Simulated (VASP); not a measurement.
# YCo2Si2 (Fddd) in VASP: notebook, part 2 of 2

VASP 6.6.1. The steps go on from the part before.

**4. Single point, revPBE**

Input file INCAR:

```
SYSTEM = YCo2Si2
ALGO = Normal
EDIFF = 1E-6
ENCUT = 600
GGA = RE
GGA_COMPAT = .False.
ISIF = 2
ISMEAR = -1
LASPH = .True.
LCHARG = .True.
LELF = .True.
LREAL = .False.
LVHAR = .True.
LWAVE = .False.
NBANDS = 48
NELM = 120
PREC = Accurate
SIGMA = 0.0169
```

Input file KPOINTS:

```
k-points
0
Gamma
  4 4 4
  0 0 0
```

Input file POSCAR:

```
YCo2Si2
1.0
    0.0000000000      4.9311130000      3.0668140000
    0.0000000000     -4.9311130000      3.0668140000
    5.7763410000      0.0000000000     -3.0668140000
Co Si Y
4 4 2
Direct
    0.7476300000      0.4976300000      0.9952600000
    0.0023700000      0.7523700000      0.5047400000
    0.2523700000      0.5023700000      0.0047400000
    0.9976300000      0.2476300000      0.4952600000
    0.6960000000      0.8040000000      0.2500000000
    0.0540000000      0.4460000000      0.2500000000
    0.3040000000      0.1960000000      0.7500000000
    0.9460000000      0.5540000000      0.7500000000
    0.3750000000      0.1250000000      0.2500000000
    0.6250000000      0.8750000000      0.7500000000
```

Potentials or basis: VASP PAW PBE potentials, release 64 (Co, Si, Y_sv).

Run with:

```
> cat potpaw_PBE.64/Co/POTCAR potpaw_PBE.64/Si/POTCAR potpaw_PBE.64/Y_sv/POTCAR > POTCAR
> mpirun -np 1 vasp_std > vasp.out
```

OUTCAR:

```text
SYSTEM = YCo2Si2
   EDIFF = 1E-6
   ENCUT = 600
   GGA = RE
   ISIF = 2
   ISMEAR = -1
   LASPH = .True.
   LREAL = .False.
   NELM = 120
   PREC = Accurate

 ion  position               nearest neighbor table
   1  0.748  0.498  0.995-   7 2.20   8 2.20   5 2.30   6 2.30   3 2.90   3 2.90   2 2.94  10 3.23
                            10 3.23   9 3.40   9 3.40
   2  0.002  0.752  0.505-   7 2.20   8 2.20   5 2.30   6 2.30   4 2.90   4 2.90   1 2.94  10 3.23
                            10 3.23   9 3.40   9 3.40
[... 1146 lines left out ...]
  external PRESSURE =     -68.4175916 kB  Pullay stress =       0.0000000 kB

 VOLUME and BASIS-vectors are now :
 -----------------------------------------------------------------------------
  energy-cutoff  :      600.00
  volume of cell :      174.71
      direct lattice vectors                 reciprocal lattice vectors
     0.000000000  4.931113000  3.066814000     0.086559987  0.101396987  0.163035645
     0.000000000 -4.931113000  3.066814000     0.086559987 -0.101396987  0.163035645
     5.776341000  0.000000000 -3.066814000     0.173119973  0.000000000  0.000000000

 POSITION                                       TOTAL-FORCE (eV/Angst)
 -----------------------------------------------------------------------------------
      5.74896      1.23278      0.76670         0.826315      0.000000     -0.000000
      2.91555     -3.69833      0.76670        -0.826315      0.000000     -0.000000
      0.02738     -1.23278      2.30011        -0.826315      0.000000      0.000000
      2.86079      3.69833      2.30011         0.826315      0.000000     -0.000000
      1.44409     -0.53256      3.83352        -0.000000     -0.201941      0.000000
      1.44409     -1.93300      0.76670         0.000000      0.201941      0.000000
      4.33226      0.53256     -0.76670        -0.000000      0.201941      0.000000
      4.33226      1.93300      2.30011         0.000000     -0.201941      0.000000
      1.44409      1.23278      0.76670         0.000000      0.000000      0.000000
      4.33226     -1.23278      2.30011        -0.000000      0.000000      0.000000
 -----------------------------------------------------------------------------------
    total drift:                               -0.000000     -0.000000      0.000000

  FREE ENERGIE OF THE ION-ELECTRON SYSTEM (eV)
  ---------------------------------------------------
  free  energy   TOTEN  =       -65.4818333133 eV

  energy  without entropy=      -65.4669975591  energy(sigma->0) =      -65.47441544
```

OSZICAR:

```text
N       E                     dE             d eps       ncg     rms          rms(c)
DAV:   1     0.628268449612E+03    0.62827E+03   -0.34266E+04  1728   0.177E+03
DAV:   2    -0.714396799035E+01   -0.63541E+03   -0.61508E+03  1728   0.434E+02
DAV:   3    -0.669959632931E+02   -0.59852E+02   -0.57113E+02  1984   0.142E+02
DAV:   4    -0.732909406322E+02   -0.62950E+01   -0.62541E+01  3080   0.318E+01
DAV:   5    -0.735307834026E+02   -0.23984E+00   -0.23910E+00  2568   0.615E+00    0.389E+01
DAV:   6    -0.889874090259E+02   -0.15457E+02   -0.19061E+02  2224   0.125E+02    0.400E+01
DAV:   7    -0.653526413979E+02    0.23635E+02   -0.86190E+01  2520   0.100E+02    0.196E+01
DAV:   8    -0.661024743022E+02   -0.74983E+00   -0.12501E+01  2432   0.118E+01    0.179E+01
DAV:   9    -0.654965260608E+02    0.60595E+00   -0.26994E+00  2792   0.122E+01    0.840E+00
DAV:  10    -0.656271163897E+02   -0.13059E+00   -0.45981E-01  2632   0.455E+00    0.521E+00
DAV:  11    -0.654951516452E+02    0.13196E+00   -0.94387E-01  2792   0.671E+00    0.114E+00
DAV:  12    -0.654843218672E+02    0.10830E-01   -0.60188E-02  2272   0.114E+00    0.797E-01
DAV:  13    -0.654829254172E+02    0.13964E-02   -0.39031E-03  2664   0.285E-01    0.436E-01
DAV:  14    -0.654818546514E+02    0.10708E-02   -0.50030E-03  2840   0.422E-01    0.174E-01
DAV:  15    -0.654818445237E+02    0.10128E-04   -0.48460E-04  2384   0.966E-02    0.719E-02
DAV:  16    -0.654818332558E+02    0.11268E-04   -0.48574E-05  2696   0.433E-02    0.192E-02
DAV:  17    -0.654818333133E+02   -0.57531E-07   -0.96072E-06  2296   0.188E-02
   1 F= -.65481833E+02 E0= -.65474415E+02  d E =-.148358E-01
```

stdout:

```text
POSCAR found type information on POSCAR CoSiY
 POSCAR found :  3 types and      10 ions
 scaLAPACK will be used
 -----------------------------------------------------------------------------
|                                                                             |
|                                                                             |
|     You enforced a specific xc type in the INCAR file but a different       |
|     I HOPE YOU KNOW WHAT YOU ARE DOING!                                     |
|                                                                             |
 -----------------------------------------------------------------------------

 LDA part: xc-table for (Slater+PW92), standard interpolation
 POSCAR, INCAR and KPOINTS ok, starting setup
 FFT: planning ... GRIDC
 FFT: planning ... GRID_SOFT
 FFT: planning ... GRID
 WAVECAR not read
 entering main loop
```

It took 7.4 min on 1 thread of Intel Xeon 8259CL, shared host; peak memory 0.47 GiB.

What came out:

```yaml
Free_energy: -65.4818 eV
Pressure: -6.8 GPa
Largest_force: 0.826 eV/Å
Band_gap_on_the_k_mesh: zero (bands 37 and 38 overlap by 0.58 eV)
```

Forces on the atoms (eV/Å):
```
Co   0.826  0.000  0.000
Co  -0.826  0.000  0.000
Co  -0.826  0.000  0.000
Co   0.826  0.000  0.000
Si   0.000 -0.202  0.000
Si   0.000  0.202  0.000
Si   0.000  0.202  0.000
Si   0.000 -0.202  0.000
Y    0.000  0.000  0.000
Y    0.000  0.000  0.000
```

Caveat: the cell stands under tension; the PAW data sets were made with another functional, which shifts forces and pressure a little. Spin polarisation is off, so any magnetic state and its effect on volume and gap are missing.
